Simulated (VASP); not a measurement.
Here is the system:

```yaml
crystal:
  lattice:
    - [3.23705, -3.38501, 0.00000]
    - [3.23705, 3.38501, 0.00000]
    - [0.00000, 0.00000, 3.05359]
  atoms:
    - { symbol: Fe, position: [0.50000, 0.50000, 0.50000] }
    - { symbol: Sb, position: [0.00000, 0.00000, 0.00000] }
    - { symbol: O, position: [0.30827, 0.30827, 0.00000] }
    - { symbol: O, position: [0.69173, 0.69173, 0.00000] }
    - { symbol: O, position: [0.19366, 0.80634, 0.50000] }
    - { symbol: O, position: [0.80634, 0.19366, 0.50000] }
```

The numbers are results of PBEsol GGA, VASP's PBE PAW potentials (set 64) (plane waves; VASP 6.6.1), not measurements. Run with 520 eV cut-off, 7×7×11 Γ-centred mesh, tetrahedra with Blöchl corrections, potentials Fe Sb O.

The cores are frozen, which limits the accuracy of field gradients. The run has a spin-polarised start. Other spin orders were not tried in this run.

Q: Give the principal components of the electric field gradient (V/Å²) and the asymmetry η at each nucleus.

A: 
```tsv
atom	Vxx	Vyy	Vzz	η
Fe1	-29.1	-20.5	49.5	0.17
Sb2	-42.2	-34.7	76.9	0.10
O3	72.8	10.8	-83.6	0.74
O4	72.8	10.8	-83.6	0.74
O5	80.1	35.0	-115.1	0.39
O6	80.1	35.0	-115.1	0.39
```

The structure comes from a computed database's FeSbO4 entry (Cmmm); how it stands against other phases isn't given here. It was relaxed first.
